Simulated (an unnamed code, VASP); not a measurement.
MgCdO in VASP and in the unnamed code

```xyz
3
Lattice="3.1669 0.0000 0.0000 0.0000 3.1669 0.0000 0.0000 0.0000 4.4485" Properties=species:S:1:pos:R:3 pbc="T T T"
Mg    1.5834    1.5834    2.2242
Cd    0.0000    0.0000    0.0000
O     1.5834    1.5834    0.0000
```

Change from the starting cell: species swapped into the LiHPd type (P4/mmm, No. 123).

Alike in both runs: task relaxation of cell and atoms; functional PBE; k mesh 6 × 6 × 4; occupations gaussian, width 0.1 eV; no spin polarisation.

|  | VASP | unnamed code |
| --- | --- | --- |
| version | VASP 6.6.1 | unnamed code |
| potentials or method | VASP PAW PBE potentials, release 64 (Mg, Cd, O) | scalar-relativistic, plane waves, PAW |
| plane-wave cutoff (eV) | 600 | 420 |
| valence electrons in the cell | 20 | 36 |

The unnamed code gave:

```
gap on the k mesh at the Fermi level, each at its own relaxed structure (eV) : none
relaxed volume (Å³/atom)                                                     : 17.63
relaxed cell length with the largest relative difference (Å)                 : 3.742
energy change over the relaxation (meV/atom)                                 : -319
```

**Question.** What did VASP give for the same quantities?

**Answer.** gap on the k mesh at the Fermi level, each at its own relaxed structure (eV): none; relaxed volume (Å³/atom): 17.55; relaxed cell length with the largest relative difference (Å): 3.734; energy change over the relaxation (meV/atom): -335.

A gap of «none» marks a metal or a gap that the smearing closes. The two sets of potentials don't hold the same shells in valence.

Caveats: the volume moved by over 15 % (VASP).

How long it took:

|  | VASP | unnamed code |
| --- | --- | --- |
| wall time | not given | 10 s |
| run on | 1 core | 1 thread |
| processor | Intel Xeon Platinum 8259CL (Skylake/Cascade Lake) | Intel Xeon 6975P-C (Granite Rapids) |
| launch command | `mpirun -np 1 vasp_std > vasp.out` | `dft run input.yaml --threads 1 --pin off --max-ram 2560MiB --backend cpu --events-out ev --progress --plain --runs-dir out` |

Each time is that of a single run on a shared host, so it is rough. The unnamed code's time covers its whole relaxation, of 10 steps. The unnamed code was a development build.
